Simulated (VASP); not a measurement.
Level of theory: PBE GGA, VASP's PBE PAW potentials (set 64) (plane waves; VASP).

Input for VASP

**KPOINTS**
```
Automatic mesh
0
Gamma
8 8 8
0 0 0
```

POSCAR:
```
NbAs
1
   -1.7084840000     1.7084840000     5.8205880000
    1.7084840000    -1.7084840000     5.8205880000
    1.7084840000     1.7084840000    -5.8205880000
Nb As
2 2
Direct
  0.7497200000   0.7497200000   0.0000000000
  0.4997200000   0.9997200000   0.5000000000
  0.1672800000   0.1672800000   0.0000000000
  0.9172800000   0.4172800000   0.5000000000
```

**INCAR**
```
# general
SYSTEM   =  NbAs
PREC     =  Accurate
ENCUT    =  300
LREAL    =  .FALSE.
LASPH    =  .TRUE.

# electronic loop
EDIFF    =  1E-6
NELM     =  100
ALGO     =  Normal
LMAXMIX  =  4

# smearing
ISMEAR   =  0
SIGMA    =  0.1

# functional
GGA      =  PE

# ions
ISIF     =  2

# output
LWAVE    =  .FALSE.
LCHARG   =  .FALSE.
```

POTCAR, in this order: Nb_sv As (PBE.64 set). Program: vasp_std.

The resulting files:

**OUTCAR**
```
 ion  position               nearest neighbor table
   1  0.750  0.750  0.000-   4 2.59   4 2.59   3 2.60   3 2.60   3 2.60   3 2.60
   2  0.500  1.000  0.500-   3 2.59   3 2.59   4 2.60   4 2.60   4 2.60   4 2.60
   3  0.167  0.167  0.000-   2 2.59   2 2.59   1 2.60   1 2.60   1 2.60   1 2.60
   4  0.917  0.417  0.500-   1 2.59   1 2.59   2 2.60   2 2.60   2 2.60   2 2.60
  LATTYP: Found a body centered tetragonal cell.
 ALAT       =     3.4169680000
 C/A-ratio  =     3.4068729938
 Subroutine PRICEL returns:
 Original cell was already a primitive cell.
 Subroutine GETGRP returns: Found  8 space group operations
The static configuration has the point symmetry C_2v.
 The point group associated with its full space group is C_4v.
The dynamic configuration has the point symmetry C_2v.
 Subroutine INISYM returns: Found  8 space group operations
 Subroutine IBZKPT returns following result:
 Found     59 irreducible k-points:

 Following reciprocal coordinates:
            Coordinates               Weight
  0.000000  0.000000  0.000000      1.000000
  0.125000  0.000000 -0.000000      8.000000
  0.250000  0.000000 -0.000000      8.000000
  0.375000 -0.000000  0.000000      8.000000
  0.500000  0.000000 -0.000000      4.000000
  0.125000  0.125000 -0.000000      8.000000
  0.250000  0.125000  0.000000     16.000000
  0.375000  0.125000  0.000000     16.000000
  0.500000  0.125000 -0.000000     16.000000
 -0.375000  0.125000 -0.000000     16.000000
 -0.250000  0.125000  0.000000     16.000000
 -0.125000  0.125000  0.000000      4.000000
  0.250000  0.250000 -0.000000      8.000000
  0.375000  0.250000  0.000000     16.000000
  0.500000  0.250000  0.000000     16.000000
 -0.375000  0.250000 -0.000000     16.000000
 -0.250000  0.250000  0.000000      4.000000
  0.375000  0.375000  0.000000      8.000000
  0.500000  0.375000  0.000000     16.000000
 -0.375000  0.375000  0.000000      4.000000
  0.500000  0.500000 -0.000000      2.000000
  0.125000  0.125000  0.125000      8.000000
  0.250000  0.125000  0.125000     16.000000
  0.375000  0.125000  0.125000      8.000000
 -0.125000  0.125000  0.125000      4.000000
  0.250000  0.250000  0.125000      8.000000
  0.375000  0.250000  0.125000     16.000000
  0.500000  0.250000  0.125000      8.000000
 -0.250000  0.250000  0.125000      8.000000
 -0.125000  0.250000  0.125000      8.000000
  0.375000  0.375000  0.125000      4.000000
 -0.375000  0.375000  0.125000      8.000000
 -0.250000  0.375000  0.125000     16.000000
 -0.125000  0.375000  0.125000      8.000000
  0.500000  0.500000  0.125000      4.000000
 -0.375000  0.500000  0.125000     16.000000
 -0.250000  0.500000  0.125000     16.000000
 -0.125000  0.500000  0.125000      8.000000
 -0.375000 -0.375000  0.125000      8.000000
 -0.250000 -0.375000  0.125000     16.000000
   k-points           NKPTS =     59   k-points in BZ     NKDIM =     59   number of bands    NBANDS=     22
   number of dos      NEDOS =    301   number of ions     NIONS =      4
   total plane-waves  NPLWV =  46656
   dimension x,y,z NGX =    36 NGY =   36 NGZ =   36
   dimension x,y,z NGXF=    72 NGYF=   72 NGZF=   72
   ions per type =               2   2
   PREC   = accura    normal or accurate (medium, high low for compatibility)
   ISTART =      0    job   : 0-new  1-cont  2-samecut
   ICHARG =      2    charge: 1-file 2-atom 10-const
   ISPIN  =      1    spin polarized calculation?
   LNONCOLLINEAR =      F non collinear calculations
   LSORBIT =      F    spin-orbit coupling
   INIWAV =      1    electr: 0-lowe 1-rand  2-diag
   ENCUT  =  300.0 eV  22.05 Ry    4.70 a.u.   8.90  8.90  8.90*2*pi/ulx,y,z
   NELM   =    100;   NELMIN=  2; NELMDL= -5     # of ELM steps
...
```

OSZICAR:
```
       N       E                     dE             d eps       ncg     rms          rms(c)
DAV:   1     0.241968646274E+03    0.24197E+03   -0.14983E+04  2716   0.109E+03
DAV:   2    -0.121231752923E+02   -0.25409E+03   -0.24973E+03  3272   0.421E+02
DAV:   3    -0.332985626799E+02   -0.21175E+02   -0.20904E+02  4812   0.877E+01
DAV:   4    -0.342565015398E+02   -0.95794E+00   -0.95607E+00  3644   0.180E+01
DAV:   5    -0.342949946436E+02   -0.38493E-01   -0.38478E-01  4350   0.352E+00    0.118E+01
DAV:   6    -0.324566904820E+02    0.18383E+01   -0.95864E+00  3792   0.194E+01    0.354E+00
DAV:   7    -0.324522045372E+02    0.44859E-02   -0.41355E-01  4338   0.346E+00    0.210E+00
DAV:   8    -0.324422970538E+02    0.99075E-02   -0.48041E-02  3472   0.138E+00    0.365E-01
DAV:   9    -0.324421115490E+02    0.18550E-03   -0.56894E-03  4164   0.550E-01    0.206E-01
DAV:  10    -0.324422054533E+02   -0.93904E-04   -0.48638E-04  3292   0.212E-01    0.276E-02
DAV:  11    -0.324421938626E+02    0.11591E-04   -0.12169E-04  4380   0.641E-02    0.134E-02
DAV:  12    -0.324421891999E+02    0.46627E-05   -0.64715E-06  3336   0.238E-02    0.528E-03
DAV:  13    -0.324421883631E+02    0.83674E-06   -0.44777E-07  2360   0.606E-03
   1 F= -.32442188E+02 E0= -.32439478E+02  d E =-.542091E-02
```

OUTCAR:
```
------------------------ aborting loop because EDIFF is reached ----------------------------------------
  FORCE on cell =-STRESS in cart. coord.  units (eV):
  Direction    XX          YY          ZZ          XY          YZ          ZX
  --------------------------------------------------------------------------------------
  Total        3.3963371      3.3963371      2.6279769      0.0000000      0.0000000      0.0000000
  in kB       80.0705282     80.0705282     61.9560111      0.0000000      0.0000000      0.0000000
  external PRESSURE =      74.0323558 kB  Pullay stress =       0.0000000 kB
  volume of cell :       67.96
      direct lattice vectors                 reciprocal lattice vectors
    -1.708484000  1.708484000  5.820588000     0.000000000  0.292657116  0.085901974
     1.708484000 -1.708484000  5.820588000     0.292657116  0.000000000  0.085901974
     1.708484000  1.708484000 -5.820588000     0.292657116  0.292657116  0.000000000
 POSITION                                       TOTAL-FORCE (eV/Angst)
 -----------------------------------------------------------------------------------
      0.00000      0.00000      8.72762         0.000000      0.000000     -0.060293
      1.70848     -0.00000      5.81733         0.000000      0.000000     -0.060293
      0.00000      0.00000      1.94734         0.000000      0.000000      0.060293
      0.00000      1.70848      4.85763        -0.000000     -0.000000      0.060293
 -----------------------------------------------------------------------------------
    total drift:                               -0.000000     -0.000000     -0.000030
  FREE ENERGIE OF THE ION-ELECTRON SYSTEM (eV)
  ---------------------------------------------------
  free  energy   TOTEN  =       -32.4421883631 eV

  energy  without entropy=      -32.4367674543  energy(sigma->0) =      -32.43947791
```
(Selected blocks of OUTCAR.)

**OUTCAR**
```
 val. band max:        9.9428603373   @ k =  -0.2500   0.2500   0.2500

 cond. band min:       9.9552240476   @ k =  -0.2500   0.5000   0.2500


 Fermi energy:         9.9540736215

 k-point     1 :       0.0000    0.0000    0.0000
  band No.  band energies     occupation
      1     -45.1005      2.00000
      2     -45.0692      2.00000
      3     -21.3639      2.00000
      4     -21.2306      2.00000
      5     -21.2306      2.00000
      6     -21.0754      2.00000
      7     -21.0754      2.00000
      8     -21.0288      2.00000
      9      -3.3951      2.00000
     10      -1.0823      2.00000
     11       3.6571      2.00000
     12       7.0268      2.00000
     13       7.7258      2.00000
     14       7.7258      2.00000
     15       7.8119      2.00000
     16       8.1651      2.00000
     17       8.5680      2.00000
     18       8.5680      2.00000
     19      10.7048      0.00000
     20      11.2773      0.00000
     21      12.4573      0.00000
     22      13.0697      0.00000

 k-point     2 :       0.1250    0.0000   -0.0000
  band No.  band energies     occupation
      1     -45.0976      2.00000
      2     -45.0681      2.00000
      3     -21.3529      2.00000
      4     -21.2639      2.00000
      5     -21.2274      2.00000
      6     -21.1089      2.00000
      7     -21.0715      2.00000
      8     -21.0316      2.00000
      9      -3.1799      2.00000
     10      -1.0522      2.00000
     11       3.8131      2.00000
     12       6.6582      2.00000
     13       7.2902      2.00000
     14       7.5650      2.00000
     15       7.9364      2.00000
     16       8.1356      2.00000
     17       8.4843      2.00000
     18       8.7697      2.00000
     19      10.4839      0.00000
     20      11.0268      0.00000
     21      12.1069      0.00000
     22      12.8246      0.00000

 k-point     3 :       0.2500    0.0000   -0.0000
  band No.  band energies     occupation
      1     -45.0903      2.00000
...
```

At this cut-off the stress carries a Pulay error, which pulls relaxed volumes low.

The structure is a scaled copy of a computed database's NbAs entry, not the entry's own cell; how it stands against other phases isn't given here. The cell was not relaxed at this level and is compressed, hence the large positive pressure. NbAs is a semimetal: the tiny gap between the printed band edges arises because the mesh misses the points where the bands cross, and is no real gap. Spin–orbit coupling was left out. The k-mesh is coarse (spacing up to 0.33 per Å, 2π included), so the numbers may not be converged in it.
